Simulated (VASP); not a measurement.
OSZICAR of a VASP run on CoAl (CsCl type):

OSZICAR:
```
       N       E                     dE             d eps       ncg     rms          rms(c)
DAV:   1     0.299944951611E+02    0.29994E+02   -0.44595E+03  4164   0.997E+02
DAV:   2    -0.124293537532E+02   -0.42424E+02   -0.39952E+02  4120   0.174E+02
DAV:   3    -0.134822793457E+02   -0.10529E+01   -0.10420E+01  4826   0.353E+01
DAV:   4    -0.135020206753E+02   -0.19741E-01   -0.19735E-01  4908   0.445E+00
DAV:   5    -0.135028691725E+02   -0.84850E-03   -0.59233E-03  4782   0.759E-01    0.121E+01
DAV:   6    -0.168611045056E+02   -0.33582E+01   -0.78299E+01  4686   0.128E+02    0.190E+01
DAV:   7    -0.118999166203E+02    0.49612E+01   -0.35043E+01  4526   0.819E+01    0.169E+00
DAV:   8    -0.119009007827E+02   -0.98416E-03   -0.24769E-01  4282   0.415E+00    0.116E+00
DAV:   9    -0.118877918625E+02    0.13109E-01   -0.41267E-02  4898   0.280E+00    0.320E-01
DAV:  10    -0.118874007811E+02    0.39108E-03   -0.81696E-04  4566   0.309E-01    0.131E-01
DAV:  11    -0.118873807706E+02    0.20010E-04   -0.92379E-05  5918   0.117E-01    0.253E-02
DAV:  12    -0.118873799962E+02    0.77443E-06   -0.91067E-06  4580   0.417E-02
   1 F= -.11887380E+02 E0= -.11887808E+02  d E =-.118874E+02
       N       E                     dE             d eps       ncg     rms          rms(c)
DAV:   1    -0.119217934366E+02   -0.34413E-01   -0.53540E+00  4220   0.192E+01    0.330E-01
DAV:   2    -0.119274467048E+02   -0.56533E-02   -0.76439E-02  5938   0.387E+00    0.370E-01
DAV:   3    -0.119258598832E+02    0.15868E-02   -0.11601E-02  4778   0.152E+00    0.173E-01
DAV:   4    -0.119255466792E+02    0.31320E-03   -0.48570E-04  4666   0.201E-01    0.731E-02
DAV:   5    -0.119255021516E+02    0.44528E-04   -0.27851E-04  6346   0.194E-01    0.118E-02
DAV:   6    -0.119255037916E+02   -0.16400E-05   -0.87302E-06  4496   0.380E-02    0.317E-03
DAV:   7    -0.119255036955E+02    0.96079E-07   -0.33873E-07  2128   0.843E-03
   2 F= -.11925504E+02 E0= -.11925918E+02  d E =-.381237E-01
       N       E                     dE             d eps       ncg     rms          rms(c)
DAV:   1    -0.119326945886E+02   -0.71908E-02   -0.37304E+00  4216   0.159E+01    0.268E-01
DAV:   2    -0.119361411529E+02   -0.34466E-02   -0.46273E-02  5738   0.298E+00    0.268E-01
DAV:   3    -0.119353793318E+02    0.76182E-03   -0.67684E-03  4774   0.115E+00    0.144E-01
DAV:   4    -0.119351492765E+02    0.23006E-03   -0.32193E-04  4744   0.165E-01    0.590E-02
DAV:   5    -0.119351218696E+02    0.27407E-04   -0.19270E-04  6244   0.169E-01    0.996E-03
DAV:   6    -0.119351227832E+02   -0.91359E-06   -0.85156E-06  4394   0.391E-02
   3 F= -.11935123E+02 E0= -.11935534E+02  d E =-.477428E-01
       N       E                     dE             d eps       ncg     rms          rms(c)
DAV:   1    -0.119351174576E+02    0.44120E-05   -0.72061E-03  4216   0.691E-01    0.110E-02
DAV:   2    -0.119351210872E+02   -0.36296E-05   -0.53796E-05  4532   0.970E-02    0.721E-03
DAV:   3    -0.119351206561E+02    0.43117E-06   -0.40188E-06  2808   0.270E-02
   4 F= -.11935121E+02 E0= -.11935531E+02  d E =-.477407E-01
       N       E                     dE             d eps       ncg     rms          rms(c)
DAV:   1    -0.119351276338E+02   -0.65465E-05   -0.13149E-03  4220   0.297E-01    0.501E-03
DAV:   2    -0.119351283913E+02   -0.75758E-06   -0.11145E-05  4582   0.424E-02    0.315E-03
DAV:   3    -0.119351283074E+02    0.83917E-07   -0.23232E-07  2076   0.496E-03
   5 F= -.11935128E+02 E0= -.11935539E+02  d E =-.765136E-05
```

**Question.** Which electronic solver shows in the log?

**Answer.** It is blocked Davidson (ALGO = Normal, or the opening steps of other solvers). The INCAR had ALGO = Normal.

**Question.** How was spin treated?

**Answer.** Without spin polarisation: there is no mag entry.

**Question.** Can the final energy be trusted as converged?

**Answer.** Self-consistency was reached. It stopped with EDIFF = 1E-6, NELM = 100, NSW = 40 and EDIFFG = -0.01 after 5 ionic steps (PBE GGA, plane waves, VASP's PBE PAW potentials (set 64)).

The compound is CoAl in the CsCl type structure. In the starting cell atoms are displaced from their ideal sites. This run relaxes the ions in a fixed cell. Symmetry was kept, so distortions that lower it aren't found. The run is not spin-polarised, so no magnetic state was tried.
